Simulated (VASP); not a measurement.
# Hf2CO2: relaxation of the atoms with PBE+D3(BJ)

Slab: Hf2CO2, a slab with vacuum.

```xyz
5
Lattice="3.3256 0.0000 0.0000 -1.6628 2.8236 0.0000 0.0000 0.0000 34.0000" Properties=species:S:1:pos:R:3 pbc="T T T"
Hf    0.0000    1.8824   18.3761
Hf    1.6628    0.9412   15.6239
C     0.0000    0.0000   17.0000
O     1.6628    0.9412   19.3147
O     0.0000    1.8824   14.6853
```

The cell was built by a generator and needn't be a form met in nature.

The cell isn't the ideal one: strain along x +0.020, atoms relaxed.

```json
{"Program": "VASP 6.6.1", "Task": "relaxation of the atoms", "Functional": "PBE", "Dispersion": "D3(BJ)", "Potentials or basis": "VASP PAW PBE potentials, release 64 (Hf_pv, C, O)", "Cutoff": "520 eV", "k mesh": "9 × 9 × 1", "Occupations": "gaussian, width 0.02 eV", "Spin": "no spin polarisation", "Dipole correction": "yes", "Further INCAR settings": "ALGO = Fast; EDIFF = 1e-07; IBRION = 2; EDIFFG = -0.01; NSW = 60"}
```

```json
{
 "Energy gained by relaxing": "2.9 meV/atom",
 "Ionic steps": "11",
 "Largest force after relaxing": "0.007 eV/Å",
 "Band gap on the k mesh": "1.06 eV, indirect (least direct gap 2.08 eV)",
 "Dispersion energy per atom": "-0.182 eV"
}
```

Forces in eV/Å, atoms in the order of the input:
```
Hf   0.000 -0.006 -0.003
Hf   0.000  0.006  0.003
C    0.000  0.000  0.000
O    0.000 -0.003  0.001
O    0.000  0.003 -0.001
```

Step by step:
| step | energy change (eV) | largest force (eV/Å) | pressure (GPa) |
| --- | --- | --- | --- |
| 1 | 0.0000 | 0.4089 | -1.33 |
| 2 | -0.0083 | 0.3419 | -1.11 |
| 3 | -0.0087 | 0.2555 | -1.15 |
| 4 | -0.0135 | 0.0988 | -1.00 |
| 5 | -0.0142 | 0.0602 | -0.92 |
| 6 | -0.0142 | 0.0616 | -0.92 |
| 7 | -0.0146 | 0.0259 | -0.89 |
| 8 | -0.0146 | 0.0137 | -0.88 |
| 9 | -0.0146 | 0.0146 | -0.88 |
| 10 | -0.0146 | 0.0184 | -0.87 |
| 11 | -0.0146 | 0.0072 | -0.88 |

Final structure:
```yaml
crystal:
  lattice:
    - [3.32561, 0.00000, 0.00000]
    - [-1.66280, 2.82359, 0.00000]
    - [0.00000, 0.00000, 34.00000]
  atoms:
    - { symbol: Hf, position: [0.33155, 0.66311, 0.54026] }
    - { symbol: Hf, position: [0.66845, 0.33689, 0.45974] }
    - { symbol: C, position: [0.00000, 0.00000, 0.50000] }
    - { symbol: O, position: [0.66777, 0.33553, 0.56704] }
    - { symbol: O, position: [0.33223, 0.66447, 0.43296] }
```

Levels at points of the mesh, in eV from the valence-band top:
```
           k point  band 16  band 17  band 18  band 19  band 20  band 21
(0.00, 0.00, 0.00)    -1.41    -0.10     0.00     2.08     2.29     2.57
```

It took 22 min on 1 thread of Intel(R) Xeon(R) Platinum 8375C CPU @ 2.90GHz (Ice Lake), on a shared host, peak memory 0.58 GiB.

Caveat: spin-orbit coupling is left out, which moves the levels of the heavy elements.
